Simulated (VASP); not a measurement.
Calculation: PBE GGA, VASP's PBE PAW potentials (set 64) (plane waves; VASP).

VASP input:

### POSCAR
```
Li2Se
4.2426410
  0.0000000000   0.7071067290   0.7071067290
  0.7071067290   0.0000000000   0.7071067290
  0.7071067290   0.7071067290   0.0000000000
Li Se
2 1
Direct
  0.2500000000   0.2500000000   0.2500000000
  0.7500000000   0.7500000000   0.7500000000
  0.0000000000   0.0000000000   0.0000000000
```

**INCAR**
```
SYSTEM = Li2Se
PREC = Accurate; ENCUT = 520; LREAL = F
LASPH = T; ISYM = -1
EDIFF = 1E-6; NELM = 100; ALGO = Normal
LMAXMIX = 4
ISMEAR = 0; SIGMA = 0.05
GGA = PE
ISIF = 2
LWAVE = F; LCHARG = F
```

KPOINTS:
```
Automatic mesh
0
Gamma
7 7 7
0 0 0
```

POTCAR, in this order: Li_sv Se (PBE.64 set). Program: vasp_std.

The resulting files:

File OSZICAR:
```
       N       E                     dE             d eps       ncg     rms          rms(c)
DAV:   1     0.376642991783E+02    0.37664E+02   -0.57603E+03  6860   0.117E+03
DAV:   2    -0.516043452365E+01   -0.42825E+02   -0.40781E+02  8428   0.189E+02
DAV:   3    -0.110625666347E+02   -0.59021E+01   -0.58859E+01 12488   0.540E+01
DAV:   4    -0.113112039940E+02   -0.24864E+00   -0.24841E+00  9850   0.122E+01
DAV:   5    -0.113148283417E+02   -0.36243E-02   -0.36240E-02 10712   0.146E+00    0.274E+00
DAV:   6    -0.111380108269E+02    0.17682E+00   -0.32120E-01  7436   0.251E+00    0.171E+00
DAV:   7    -0.111246164614E+02    0.13394E-01   -0.15677E-01  9690   0.192E+00    0.729E-01
DAV:   8    -0.111323592577E+02   -0.77428E-02   -0.20298E-02  8416   0.998E-01    0.198E-01
DAV:   9    -0.111324820385E+02   -0.12278E-03   -0.12940E-03 10078   0.212E-01    0.989E-02
DAV:  10    -0.111328186081E+02   -0.33657E-03   -0.60663E-04  7404   0.154E-01    0.376E-02
DAV:  11    -0.111328216102E+02   -0.30022E-05   -0.29499E-05  9384   0.390E-02    0.612E-03
DAV:  12    -0.111328258999E+02   -0.42897E-05   -0.79727E-06  7576   0.196E-02    0.211E-03
DAV:  13    -0.111328258416E+02    0.58296E-07   -0.99625E-08  7410   0.328E-03
   1 F= -.11132826E+02 E0= -.11132826E+02  d E =-.232266E-24
```

**OUTCAR**
```
------------------------ aborting loop because EDIFF is reached ----------------------------------------
  FORCE on cell =-STRESS in cart. coord.  units (eV):
  Direction    XX          YY          ZZ          XY          YZ          ZX
  --------------------------------------------------------------------------------------
  Total        0.0305579      0.0305594      0.0305574      0.0000639      0.0000631      0.0000635
  in kB        0.9066522      0.9066952      0.9066361      0.0018960      0.0018713      0.0018852
  external PRESSURE =       0.9066611 kB  Pullay stress =       0.0000000 kB
  volume of cell :       54.00
      direct lattice vectors                 reciprocal lattice vectors
     0.000000000  3.000000000  3.000000000    -0.166666667  0.166666667  0.166666667
     3.000000000  0.000000000  3.000000000     0.166666667 -0.166666667  0.166666667
     3.000000000  3.000000000  0.000000000     0.166666667  0.166666667 -0.166666667
 POSITION                                       TOTAL-FORCE (eV/Angst)
 -----------------------------------------------------------------------------------
      1.50000      1.50000      1.50000        -0.000004     -0.000005     -0.000004
      4.50000      4.50000      4.50000         0.000004      0.000005      0.000004
      0.00000      0.00000      0.00000        -0.000000     -0.000000      0.000000
 -----------------------------------------------------------------------------------
    total drift:                                0.000000     -0.000000     -0.000000
  FREE ENERGIE OF THE ION-ELECTRON SYSTEM (eV)
  ---------------------------------------------------
  free  energy   TOTEN  =       -11.1328258416 eV

  energy  without entropy=      -11.1328258416  energy(sigma->0) =      -11.13282584
```
(Selected blocks of OUTCAR.)

The compound is Li2Se in the antifluorite structure. The cell was not relaxed at this level. The run is one of a series of settings (ISYM = -1 against the base run), some of them coarse on purpose.
